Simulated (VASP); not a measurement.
The cell holds one BeS (zinc blende) (110) slab, with vacuum along c, ions free to move until forces fall under 0.03 eV/Å, no reconstruction beyond this cell, dipole correction on. Ionisation potential and electron affinity count from the cell's own band edges, surface states included.

Here is the system:

```xyz
12
Lattice="4.8775 0.0000 0.0000 0.0000 3.4489 0.0000 0.0000 0.0000 25.3698" Properties=species:S:1:pos:R:3 pbc="T T T"
Be     4.6109     0.0000    16.6059
Be     2.5089     1.7245    15.3420
Be     0.0658     0.0000    13.5249
Be     2.5046     1.7245    11.8449
Be     0.0701     0.0000    10.0279
Be     2.1722     1.7245     8.7639
S      1.2849     0.0000    15.2732
S      3.6676     1.7245    17.0957
S      1.2750     0.0000    11.8063
S      3.7137     1.7245    13.5635
S      1.2289     0.0000     8.2741
S      3.7237     1.7245    10.0966
```

These are PBE GGA, VASP's PBE PAW potentials (set 64) (plane waves; VASP) values and carry that method's errors. Settings: 400 eV cut-off, 4×6×1 Γ-centred mesh, Gaussian smearing of 0.050 eV, potentials Be S.

Slab and bulk use different k-meshes, so the surface energy is good to a few per cent at best.

Q: Predict its surface energy, ionisation potential, electron affinity.

A: 
```yaml
surface_energy: 0.61 J/m²
ionisation_potential: 6.49 eV
electron_affinity: 3.56 eV
```

The cell is a thin slab with vacuum, built from BeS (zinc blende): (110) face.
